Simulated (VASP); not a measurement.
```
CELL_PARAMETERS angstrom
      4.41660     2.20830     2.20830
      2.20830     4.41660     2.20830
      2.20830     2.20830     4.41660
ATOMIC_POSITIONS crystal
  Fe 0.00000 0.00000 0.00000
  Fe 0.50000 0.50000 0.50000
  O  0.25000 0.25000 0.25000
  O  0.75000 0.75000 0.75000
```
Starting moments (μB, in the order of the record's atoms Fe Fe O O): 4.0 -4.0 0.0 0.0.

The base run (VASP): PBE GGA, plane waves, VASP's PBE PAW potentials (set 64). Run with 520 eV cut-off, 8×8×8 Γ-centred mesh, Gaussian smearing of 0.050 eV, potentials Fe O.

One setting is varied; ΔE counts from the most expensive setting. The base run took about 3 core-minutes. Costs are core time on shared hosts, one run each; read them as rough ratios.

Pressures at a finite cut-off, here 520 eV, hold a Pulay part, which wasn't tested here.

```csv
setting,cost over the base run,electronic steps,ΔE (meV/atom),pressure (GPa)
KPOINTS 1×1×1 Γ-centred mesh,about 1/9,22,1302.7,-12.74
KPOINTS 3×3×3 Γ-centred mesh,about 1/8,15,-17.9,-12.42
KPOINTS 4×4×4 Γ-centred mesh,about 1/4,17,10.1,-11.81
KPOINTS 6×6×6 Γ-centred mesh,about 1/2,16,0.6,-12.45
base run,reference,17,0.8,-12.26
KPOINTS 10×10×10 Γ-centred mesh,(withheld),17,(withheld),(withheld)
KPOINTS 12×12×12 Γ-centred mesh,about 2 times,17,0.0,-12.31
```

**Question.** What belongs in the gaps?

**Answer.** 
- KPOINTS 10×10×10 Γ-centred mesh, cost over the base run: within a factor of 2
- KPOINTS 10×10×10 Γ-centred mesh, ΔE (meV/atom): 0.3
- KPOINTS 10×10×10 Γ-centred mesh, pressure (GPa): -12.33

Left out are runs that failed, have no time on record or changed the cell.

The compound is FeO in the rock salt, AFM-II order structure. The cell was not relaxed at this level.
